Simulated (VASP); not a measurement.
These are LDA (Ceperley-Alder, Perdew-Zunger), VASP's LDA PAW potentials (set 64) (plane waves; VASP) values and carry that method's errors.

VASP input:

**POSCAR**
```
Cu3Au
3.7146830
  1.0000000224   0.0000000000   0.0000000000
  0.0000000000   1.0000000224   0.0000000000
  0.0000000000   0.0000000000   1.0000000224
Cu Au
3 1
Cartesian
  0.0000000000   0.5000000112   0.5000000112
  0.5000000112   0.0000000000   0.5000000112
  0.5000000112   0.5000000112   0.0000000000
  0.0000000000   0.0000000000   0.0000000000
```

KPOINTS:
```
Automatic mesh
0
Gamma
8 8 8
0 0 0
```

### INCAR
```
SYSTEM = Cu3Au
PREC = Accurate; ENCUT = 520; LREAL = .FALSE.
LASPH = .TRUE.
EDIFF = 1E-7; NELM = 100; ALGO = Normal
LMAXMIX = 6
ISMEAR = 1; SIGMA = 0.1
ISIF = 2
LWAVE = .FALSE.; LCHARG = .FALSE.
```

POTCAR, in this order: Cu Au (LDA.64 set). Program: vasp_std.

Output of the run:

File OUTCAR:
```
 ion  position               nearest neighbor table
   1  0.000  0.500  0.500-   2 2.63   3 2.63   4 2.63   3 2.63   4 2.63   2 2.63   4 2.63   4 2.63
                             2 2.63   3 2.63   3 2.63   2 2.63
   2  0.500  0.000  0.500-   1 2.63   3 2.63   4 2.63   3 2.63   4 2.63   1 2.63   3 2.63   3 2.63
                             1 2.63   4 2.63   4 2.63   1 2.63
   3  0.500  0.500  0.000-   1 2.63   2 2.63   4 2.63   1 2.63   2 2.63   2 2.63   4 2.63   2 2.63
                             1 2.63   4 2.63   1 2.63   4 2.63
   4  0.000  0.000  0.000-   1 2.63   2 2.63   3 2.63   1 2.63   2 2.63   1 2.63   3 2.63   1 2.63
                             2 2.63   3 2.63   2 2.63   3 2.63
  LATTYP: Found a simple cubic cell.
 ALAT       =     3.7146830832
 Subroutine PRICEL returns:
 Original cell was already a primitive cell.
 Subroutine GETGRP returns: Found 48 space group operations
The static configuration has the point symmetry O_h .
The dynamic configuration has the point symmetry O_h .
 Subroutine INISYM returns: Found 48 space group operations
 Subroutine IBZKPT returns following result:
 Found     35 irreducible k-points:

 Following reciprocal coordinates:
            Coordinates               Weight
  0.000000  0.000000  0.000000      1.000000
  0.125000  0.000000  0.000000      6.000000
  0.250000  0.000000  0.000000      6.000000
...
```

**OSZICAR**
```
       N       E                     dE             d eps       ncg     rms          rms(c)
DAV:   1     0.357894653023E+03    0.35789E+03   -0.20637E+04  1876   0.281E+03
DAV:   2     0.149153925920E+02   -0.34298E+03   -0.33324E+03  1824   0.449E+02
DAV:   3    -0.205211077602E+02   -0.35437E+02   -0.33461E+02  2250   0.186E+02
DAV:   4    -0.216929431931E+02   -0.11718E+01   -0.11656E+01  2616   0.387E+01
DAV:   5    -0.217033467818E+02   -0.10404E-01   -0.10390E-01  2722   0.327E+00    0.167E+01
DAV:   6    -0.199437082040E+02    0.17596E+01   -0.29354E+01  2090   0.126E+02    0.761E+00
DAV:   7    -0.187532281856E+02    0.11905E+01   -0.75913E+00  2212   0.926E+01    0.520E+00
DAV:   8    -0.187351799469E+02    0.18048E-01   -0.48008E-01  2636   0.902E+00    0.340E+00
DAV:   9    -0.187344274614E+02    0.75249E-03   -0.32243E-01  2856   0.141E+01    0.207E+00
DAV:  10    -0.187032841398E+02    0.31143E-01   -0.15196E-01  2966   0.108E+01    0.170E-01
DAV:  11    -0.187042809756E+02   -0.99684E-03   -0.13783E-02  2564   0.130E+00    0.229E-01
DAV:  12    -0.187040948998E+02    0.18608E-03   -0.38461E-04  2834   0.279E-01    0.732E-02
DAV:  13    -0.187040641195E+02    0.30780E-04   -0.18246E-04  2724   0.148E-01    0.164E-02
DAV:  14    -0.187040647017E+02   -0.58218E-06   -0.10808E-05  2406   0.347E-02    0.498E-03
DAV:  15    -0.187040647452E+02   -0.43518E-07   -0.27139E-07  1448   0.654E-03
   1 F= -.18704065E+02 E0= -.18703360E+02  d E =-.211275E-02
```

File OUTCAR:
```
------------------------ aborting loop because EDIFF is reached ----------------------------------------
  FORCE on cell =-STRESS in cart. coord.  units (eV):
  Direction    XX          YY          ZZ          XY          YZ          ZX
  --------------------------------------------------------------------------------------
  Total       -1.6019071     -1.6019071     -1.6019071      0.0000000      0.0000000      0.0000000
  in kB      -50.0705784    -50.0705784    -50.0705784      0.0000000      0.0000000      0.0000000
  external PRESSURE =     -50.0705784 kB  Pullay stress =       0.0000000 kB
  volume of cell :       51.26
      direct lattice vectors                 reciprocal lattice vectors
     3.714683083  0.000000000  0.000000000     0.269201969  0.000000000  0.000000000
     0.000000000  3.714683083  0.000000000     0.000000000  0.269201969  0.000000000
     0.000000000  0.000000000  3.714683083     0.000000000  0.000000000  0.269201969
  FREE ENERGIE OF THE ION-ELECTRON SYSTEM (eV)
  ---------------------------------------------------
  free  energy   TOTEN  =       -18.7040647452 eV

  energy  without entropy=      -18.7019519981  energy(sigma->0) =      -18.70336050
```
(Selected blocks of OUTCAR.)

File OUTCAR:
```
 val. band max:        8.4912743273   @ k =   0.2500   0.2500   0.0000

 cond. band min:       8.5339165094   @ k =   0.3750   0.3750   0.2500


 Fermi energy:         8.5003382619

 k-point     1 :       0.0000    0.0000    0.0000
  band No.  band energies     occupation
      1      -1.4645      2.00000
      2       1.8253      2.00000
      3       1.8253      2.00000
      4       2.6692      2.00000
      5       2.6692      2.00000
      6       2.6692      2.00000
      7       3.6786      2.00000
      8       5.1710      2.00000
      9       5.1710      2.00000
     10       5.1710      2.00000
     11       6.0811      2.00000
     12       6.0811      2.00000
     13       6.6845      2.00000
     14       6.7436      2.00000
     15       6.7436      2.00000
     16       6.8291      2.00000
     17       6.8291      2.00000
     18       6.8291      2.00000
     19       7.0077      2.00000
     20       7.0077      2.00000
     21       7.0077      2.00000
     22       9.6298     -0.00000
     23       9.6298     -0.00000
     24       9.6298     -0.00000
     25      14.5944      0.00000
     26      16.1474      0.00000

 k-point     2 :       0.1250    0.0000    0.0000
  band No.  band energies     occupation
      1      -1.2727      2.00000
      2       1.8988      2.00000
      3       1.9187      2.00000
      4       2.7094      2.00000
      5       2.7187      2.00000
      6       2.7187      2.00000
      7       3.7266      2.00000
      8       5.1180      2.00000
      9       5.2100      2.00000
     10       5.2100      2.00000
     11       6.0156      2.00000
     12       6.1046      2.00000
     13       6.5329      2.00000
     14       6.5329      2.00000
     15       6.6256      2.00000
     16       6.6581      2.00000
     17       6.7004      2.00000
     18       6.8149      2.00000
     19       6.8149      2.00000
     20       6.8292      2.00000
     21       7.0072      2.00000
     22       8.6285     -0.07000
...
```

Unless said otherwise, spin-orbit coupling is left out, though it shifts the bands of the heavy elements here.

The compound is Cu3Au in the L1_2 structure. This cell is one point of a volume scan, at 1.03 of the reference volume.
